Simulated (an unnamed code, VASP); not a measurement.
**One calculation of AlBSb2, two programs**

File POSCAR:

```
AlBSb2
1.0
    4.0918206742      0.0000000000      0.0000000000
    0.0000000000      4.0064825949      0.0000000000
    0.0000000000      0.0000000000      5.8800653373
B Sb Al
1 2 1
Direct
    0.0000000000      0.0000000000     -0.0003260346
    0.0000000000      0.5000000000      0.2162509977
    0.5000000000      0.0000000000      0.7859980949
    0.5000000000      0.5000000000      0.4980769420
```

File INCAR.step1:

```
PREC = Accurate
ENCUT = 520
EDIFF = 1E-5
ISMEAR = -1
SIGMA = 0.02
LREAL = False
LASPH = True
NELM = 100
ALGO = Normal
ISIF = 2
LWAVE = True
LCHARG = False
NBANDS = 16
GGA = PE
```

The input INCAR.step2:

```
PREC = Accurate
ENCUT = 520
EDIFF = 1E-6
ISMEAR = -1
SIGMA = 0.02
LREAL = False
LASPH = True
NELM = 100
ALGO = Normal
ISIF = 2
LWAVE = False
LCHARG = False
GGA = PE
LHFCALC = True
HFSCREEN = 0.2079
PRECFOCK = Normal
NBANDS = 16
ISTART = 1
```

The input KPOINTS:

```
Automatic mesh
0
Gamma
  4 4 4
```

Input for the unnamed code:

```yaml
crystal:
  lattice:
    - [4.0918206742, 0.0, 0.0]
    - [0.0, 4.0064825949, 0.0]
    - [0.0, 0.0, 5.8800653373]
  atoms:
    - { symbol: B, position: [0.0, 0.0, -0.0003260346] }
    - { symbol: Sb, position: [0.0, 0.5, 0.2162509977] }
    - { symbol: Al, position: [0.5, 0.5, 0.498076942] }
    - { symbol: Sb, position: [0.5, 0.0, 0.7859980949] }
kpoints:
  mp_grid: { grid: [4, 4, 4] }
  band_path:
    path:
      - [0.0, 0.0, 0.0]
      - [0.0, 0.5, 0.0]
      - [0.5, 0.5, 0.0]
      - [0.0, 0.0, 0.5]
      - [0.0, 0.5, 0.5]
      - [0.5, 0.5, 0.5]
    npoints: 1
hamiltonian:
  xc: hse06
scf:
  occupations: { method: fermi_dirac, width: 0.02 }
  n_extra_bands: 5
output:
  forces: true
  stress: true
  eigenvalues: true
```

Change from the starting cell: uniaxial_x strain +2.1%.

Alike in both runs: task single point; functional HSE06; k mesh 4 × 4 × 4; occupations fermi-dirac, width 0.02 eV; no spin polarisation.

|  | VASP | unnamed code |
| --- | --- | --- |
| version | VASP 6.6.1 | unnamed code |
| potentials or method | VASP PAW PBE potentials, release 64 (B, Sb, Al) | plane waves, PAW |
| plane-wave cutoff (eV) | 520 | 420 |
| valence electrons in the cell | 16 | 36 |

The unnamed code gave:

```
pressure (GPa)                                  : -2.0
largest component of the traceless stress (GPa) : 1.16
rms of the force components (eV/Å)              : 0.040
```

Q: Which values does VASP return?

A: Pressure (GPa): -2.6; largest component of the traceless stress (GPa): 1.18; rms of the force components (eV/Å): 0.033.

With one functional, cell and mesh, what is left measures potentials, basis and numerics. The two sets of potentials don't hold the same shells in valence. The unnamed code warned: «stress_exchange_threshold_loose».

Caveats: the PAW data sets were made with another functional, which shifts forces and pressure a little (VASP); spin-orbit coupling is left out, which moves the levels of the heavy elements. A k mesh can miss the band edges.
